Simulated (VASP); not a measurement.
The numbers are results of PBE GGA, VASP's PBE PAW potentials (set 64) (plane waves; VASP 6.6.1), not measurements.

VASP ran on this input.

### INCAR
```
# general
SYSTEM  = Re
PREC    = Accurate
ENCUT   = 300
LREAL   = .False.
LASPH   = .True.

# electronic loop
EDIFF   = 1E-6
NELM    = 100
ALGO    = Normal
LMAXMIX = 6   # l cut-off of mixed one-centre charges

# smearing
ISMEAR  = -1
SIGMA   = 0.05

# functional
GGA     = PE   # PBE

# ions
ISIF    = 2

# output
LWAVE   = .False.
LCHARG  = .False.
```

### KPOINTS
```
Automatic mesh
0
G
 11 11 3
```

KPOINTS_OPT:
```
k-points along high-symmetry lines
6
Line-mode
Reciprocal
  0.000000   0.000000   0.000000 ! GAMMA
  0.500000   0.000000   0.000000 ! M

  0.500000   0.000000   0.000000 ! M
  0.333333   0.333333   0.000000 ! K

  0.333333   0.333333   0.000000 ! K
  0.000000   0.000000   0.000000 ! GAMMA

  0.000000   0.000000   0.000000 ! GAMMA
  0.000000   0.000000   0.500000 ! A

  0.000000   0.000000   0.500000 ! A
  0.500000   0.000000   0.500000 ! L

  0.500000   0.000000   0.500000 ! L
  0.333333   0.333333   0.500000 ! H

  0.333333   0.333333   0.500000 ! H
  0.000000   0.000000   0.500000 ! A

  0.500000   0.000000   0.500000 ! L
  0.500000   0.000000   0.000000 ! M

  0.333333   0.333333   0.500000 ! H
  0.333333   0.333333   0.000000 ! K
```

**POSCAR**
```
Re
1
    2.7683260000     0.0000000000     0.0000000000
   -1.3841630000     2.3974410000     0.0000000000
    0.0000000000     0.0000000000     8.9451070000
Re
4
Direct
  0.0000000000   0.0000000000   0.0000000000
  0.0000000000   0.0000000000   0.5000000000
  0.3333330000   0.6666670000   0.2500000000
  0.6666670000   0.3333330000   0.7500000000
```

POTCAR, in this order: Re (PBE.64 set). Program: vasp_std.

Unless said otherwise, spin-orbit coupling is left out, though it shifts the bands of the heavy elements here.

Predict the energy per atom (σ→0), band gap (over mesh and band path).

The energy per atom (σ→0) is -12.406 eV/atom and the band gap (over mesh and band path) is none (metal, semimetal or under 0.01 eV).

OSZICAR:
```
...
DAV:  15    -0.496361515349E+02   -0.11027E-04   -0.11022E-04  1432   0.388E-02    0.752E-03
DAV:  16    -0.496361566992E+02   -0.51643E-05   -0.52086E-05  1392   0.318E-02    0.682E-03
DAV:  17    -0.496361595072E+02   -0.28080E-05   -0.25266E-05  1264   0.227E-02    0.681E-03
DAV:  18    -0.496361606930E+02   -0.11859E-05   -0.11999E-05  1160   0.236E-02    0.408E-03
DAV:  19    -0.496361613462E+02   -0.65320E-06   -0.60202E-06  1152   0.145E-02
   1 F= -.49636161E+02 E0= -.49623951E+02  d E =-.244202E-01
       N       E                     dE             ncg
       N       E                     dE             ncg
```

The structure comes from a computed database's Re entry. It is a hypothetical double-hcp stacking (ABAC), whereas real rhenium is hcp (AB), so the energy isn't that of the ground state. The cell was not relaxed at this level. VASP warned that the highest band is occupied, so more bands are needed.
